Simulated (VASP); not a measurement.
All values below come from revPBE GGA, VASP's PBE PAW potentials (set 64) (plane waves; VASP).

VASP input:

### KPOINTS
```
K-points
0
G
 8 8 2
0 0 0
```

### POSCAR
```
MoSe2
1.0
  1.7044441093  -2.9521842434   0.0000000000
  1.7044441093   2.9521842434   0.0000000000
  0.0000000000   0.0000000000  17.2548367376
Mo Se
2 4
direct
  0.3333330000   0.6666670000   0.2500000000
  0.6666670000   0.3333330000   0.7500000000
  0.3333330000   0.6666670000   0.8487539803
  0.6666670000   0.3333330000   0.3487539803
  0.6666670000   0.3333330000   0.1512460197
  0.3333330000   0.6666670000   0.6512460197
```

### INCAR
```
! general
SYSTEM  = MoSe2
PREC    = Accurate
ENCUT   = 520   ! plane-wave cut-off (eV)
LREAL   = F   ! projection in real space or not
LASPH   = T   ! aspherical one-centre terms

! electronic loop
EDIFF   = 1E-7   ! SCF stop (eV)
NELM    = 100   ! most electronic steps
ALGO    = Normal   ! blocked Davidson
LMAXMIX = 4   ! l cut-off of mixed one-centre charges

! smearing
ISMEAR  = 0
SIGMA   = 0.05

! functional
GGA     = RE

! ions
IBRION  = 2   ! conjugate gradients
NSW     = 30   ! most ionic steps
ISIF    = 4
EDIFFG  = -0.01   ! ionic stop

! output
LWAVE   = F
LCHARG  = F
```

POTCAR, in this order: Mo_sv Se (PBE.64 set). Program: vasp_std.

**Question.** What will the output report for the number of irreducible k-points (NKPTS), largest plane-wave count, number of space-group operations, FFT grid (NGX, NGY, NGZ)?

**Answer.** 
```json
{
  "number of irreducible k-points (NKPTS)": "20",
  "largest_plane_wave_count": "4703",
  "number_of_space_group_operations": "24",
  "FFT grid (NGX, NGY, NGZ)": "28 × 28 × 128"
}
```

The compound is MoSe2 in the 2H layered structure. This cell is one point of a volume scan, at 1.06 of the reference volume. revPBE has no dispersion term, so the layers lie much too far apart here: c is 17.25 Å, against about 12.9 Å in the real crystal. Symmetry was kept, so distortions that lower it aren't found.
